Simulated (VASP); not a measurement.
Calculation: PBEsol GGA, VASP's PBE PAW potentials (set 64) (plane waves; VASP 6.6.1).

The input files of a VASP run:

INCAR:
```
! general
SYSTEM   =  CuRhO2
PREC     =  Accurate
ENCUT    =  520   ! plane-wave cut-off (eV)
LREAL    =  F
LASPH    =  T   ! aspherical one-centre terms
ICHARG   =  11   ! fixed density

! electronic loop
EDIFF    =  1E-7
NELM     =  100
ALGO     =  Normal
LMAXMIX  =  4   ! l cut-off of mixed one-centre charges

! smearing
ISMEAR   =  0
SIGMA    =  0.05

! functional
GGA      =  PS   ! PBEsol

! output
LWAVE    =  F
LCHARG   =  F
LORBIT   =  11   ! lm-projected
```

KPOINTS:
```
k-points along high-symmetry lines
12
Line-mode
Reciprocal
  0.000000   0.000000   0.000000 ! GAMMA
  0.500000   0.500000   0.500000 ! T

  0.500000   0.500000   0.500000 ! T
  0.816984   0.183016   0.500000 ! H_2

  0.500000  -0.183016   0.183016 ! H_0
  0.500000   0.000000   0.000000 ! L

  0.500000   0.000000   0.000000 ! L
  0.000000   0.000000   0.000000 ! GAMMA

  0.000000   0.000000   0.000000 ! GAMMA
  0.341508  -0.341508   0.000000 ! S_0

  0.658492   0.000000   0.341508 ! S_2
  0.500000   0.000000   0.500000 ! F

  0.500000   0.000000   0.500000 ! F
  0.000000   0.000000   0.000000 ! GAMMA
```

### POSCAR
```
CuRhO2
1
    1.5338251258     0.8855538711     5.6581331883
   -1.5338251258     0.8855538711     5.6581331883
    0.0000000000    -1.7711087309     5.6581331875
Cu Rh O
1 1 2
Direct
  0.0000000000   0.0000000000   0.0000000000
  0.5000000000   0.5000000000   0.5000000000
  0.8923394594   0.8923394594   0.8923394594
  0.1076605406   0.1076605406   0.1076605406
```

POTCAR, in this order: Cu Rh_pv O (PBE.64 set). Program: vasp_std. Read from the step before: CHGCAR.

Output

### OSZICAR
```
       N       E                     dE             d eps       ncg     rms          rms(c)
DAV:   1     0.383236445197E+03    0.38324E+03   -0.22146E+04  4198   0.229E+03
DAV:   2     0.175334978653E+01   -0.38148E+03   -0.36998E+03  4403   0.526E+02
DAV:   3    -0.252985663942E+02   -0.27052E+02   -0.26565E+02  4483   0.141E+02
DAV:   4    -0.261172130636E+02   -0.81865E+00   -0.81692E+00  4436   0.247E+01
DAV:   5    -0.261457423401E+02   -0.28529E-01   -0.28527E-01  4905   0.475E+00
DAV:   6    -0.261469346958E+02   -0.11924E-02   -0.11924E-02  4904   0.799E-01
DAV:   7    -0.261469754483E+02   -0.40752E-04   -0.40752E-04  5248   0.129E-01
DAV:   8    -0.261469759881E+02   -0.53986E-06   -0.53988E-06  4660   0.137E-02
DAV:   9    -0.261469759989E+02   -0.10782E-07   -0.10799E-07  2793   0.174E-03
   1 F= -.26146976E+02 E0= -.26146976E+02  d E =-.707998E-17
```

**OUTCAR**
```
 val. band max:        6.2065184147   @ k =   0.6441   0.0000   0.3559

 cond. band min:       6.9651789427   @ k =   0.3182   0.0000   0.3182



 k-point     1 :       0.0000    0.0000    0.0000
  band No.  band energies     occupation
      1     -40.3741      2.00000
      2     -40.3741      2.00000
      3     -40.2722      2.00000
      4     -14.1482      2.00000
      5     -12.6517      2.00000
      6      -2.3265      2.00000
      7      -0.8419      2.00000
      8      -0.8419      2.00000
      9       1.8699      2.00000
     10       2.4322      2.00000
     11       2.8934      2.00000
     12       2.8934      2.00000
     13       4.0509      2.00000
     14       4.0509      2.00000
     15       4.1914      2.00000
     16       4.1914      2.00000
     17       4.5678      2.00000
     18       4.5678      2.00000
     19       5.4310      2.00000
     20       8.2923      0.00000
     21       9.0976      0.00000
     22       9.0976      0.00000
     23      12.6131      0.00000

 k-point     2 :       0.0455    0.0455    0.0455
  band No.  band energies     occupation
      1     -40.3741      2.00000
      2     -40.3741      2.00000
      3     -40.2722      2.00000
      4     -14.1456      2.00000
      5     -12.6557      2.00000
      6      -2.3128      2.00000
      7      -0.8404      2.00000
      8      -0.8404      2.00000
      9       1.8367      2.00000
     10       2.4346      2.00000
     11       2.8768      2.00000
     12       2.8768      2.00000
     13       4.0555      2.00000
     14       4.0555      2.00000
     15       4.2046      2.00000
     16       4.2046      2.00000
     17       4.5696      2.00000
     18       4.5696      2.00000
     19       5.4507      2.00000
     20       8.3015      0.00000
     21       9.0921      0.00000
     22       9.0921      0.00000
     23      12.5914      0.00000

 k-point     3 :       0.0909    0.0909    0.0909
  band No.  band energies     occupation
...
```

The density is held fixed in this step, so its total energy and stress have no physical meaning.

The structure comes from a computed database's CuRhO2 entry (R-3m); how it stands against other phases isn't given here. It was relaxed first.
